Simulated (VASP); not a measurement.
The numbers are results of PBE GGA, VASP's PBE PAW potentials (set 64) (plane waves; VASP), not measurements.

VASP input:

POSCAR:
```
PbTe
1
    0.0000000000     3.2818670601     3.2818670601
    3.2818670601     0.0000000000     3.2818670601
    3.2818670601     3.2818670601     0.0000000000
Te Pb
1 1
Direct
  0.5000000000   0.5000000000   0.5000000000
  0.0000000000   0.0000000000   0.0000000000
```

File KPOINTS:
```
Automatic mesh
0
Gamma
7 7 7
0 0 0
```

**INCAR**
```
# general
SYSTEM   = PbTe
PREC     = Accurate
ENCUT    = 400
LREAL    = .FALSE.
LASPH    = .TRUE.   # aspherical one-centre terms

# electronic loop
EDIFF    = 1E-8   # SCF stop (eV)
NELM     = 100
ALGO     = Normal   # blocked Davidson
LMAXMIX  = 4

# smearing
ISMEAR   = 0
SIGMA    = 0.01   # width (eV)

# functional
GGA      = PE

# output
LWAVE    = .FALSE.
LCHARG   = .FALSE.

# other
LEPSILON = .TRUE.
```

POTCAR, in this order: Te Pb_d (PBE.64 set). Program: vasp_std.

Output

**OUTCAR**
```
 ion  position               nearest neighbor table
   1  0.500  0.500  0.500-   2 3.28   2 3.28   2 3.28   2 3.28   2 3.28   2 3.28
   2  0.000  0.000  0.000-   1 3.28   1 3.28   1 3.28   1 3.28   1 3.28   1 3.28
  LATTYP: Found a face centered cubic cell.
 ALAT       =     6.5637341202
 Subroutine PRICEL returns:
 Original cell was already a primitive cell.
 Subroutine GETGRP returns: Found 48 space group operations
The static configuration has the point symmetry O_h .
The dynamic configuration has the point symmetry O_h .
 Subroutine INISYM returns: Found 48 space group operations
 Subroutine IBZKPT returns following result:
 Found     20 irreducible k-points:

 Following reciprocal coordinates:
            Coordinates               Weight
  0.000000  0.000000  0.000000      1.000000
  0.142857  0.000000  0.000000      8.000000
  0.285714  0.000000  0.000000      8.000000
  0.428571  0.000000  0.000000      8.000000
  0.142857  0.142857  0.000000      6.000000
  0.285714  0.142857  0.000000     24.000000
  0.428571  0.142857  0.000000     24.000000
 -0.428571  0.142857  0.000000     24.000000
 -0.285714  0.142857  0.000000     24.000000
...
```

OUTCAR:
```


 HEAD OF MICROSCOPIC STATIC DIELECTRIC TENSOR (INDEPENDENT PARTICLE, excluding Hartree and local field effects)
 ------------------------------------------------------
          26.378464     0.000000    -0.000000
           0.000000    26.378464     0.000000
           0.000000    -0.000000    26.378464
 ------------------------------------------------------

 MACROSCOPIC STATIC DIELECTRIC TENSOR (including local field effects in DFT)
 ------------------------------------------------------
          25.762855     0.000000    -0.000000
           0.000000    25.762855    -0.000000
           0.000000     0.000000    25.762855
 ------------------------------------------------------

 PIEZOELECTRIC TENSOR (including local field effects)  for field in x, y, z        (e  Angst)
          XX          YY          ZZ          XY          YZ          ZX
  --------------------------------------------------------------------------------
  x     0.00000     0.00000     0.00000     0.00000     0.00000     0.00000
  y     0.00000     0.00000     0.00000     0.00000     0.00000     0.00000
  z     0.00000     0.00000     0.00000     0.00000     0.00000     0.00000

 PIEZOELECTRIC TENSOR (including local field effects)  for field in x, y, z        (C/m^2)
          XX          YY          ZZ          XY          YZ          ZX
  --------------------------------------------------------------------------------
  x     0.00000     0.00000     0.00000     0.00000     0.00000     0.00000
  y     0.00000     0.00000     0.00000     0.00000     0.00000     0.00000
  z     0.00000     0.00000     0.00000     0.00000     0.00000     0.00000

 BORN EFFECTIVE CHARGES (including local field effects) (in |e|, cummulative output)
 ---------------------------------------------------------------------------------
 ion    1
    1    -5.56290     0.00000     0.00000
    2     0.00000    -5.56290     0.00000
    3     0.00000     0.00000    -5.56290
 ion    2
    1     5.56290     0.00000     0.00000
    2     0.00000     5.56290     0.00000
    3     0.00000     0.00000     5.56290
```
(Selected blocks of OUTCAR.)

The dielectric response may not be converged in the k-mesh: the 7 7 7 mesh misses the L point, where the gap of PbTe is smallest. Spin–orbit coupling, which narrows this gap strongly, is left out.

The compound is PbTe in the rock salt structure. It was relaxed first.
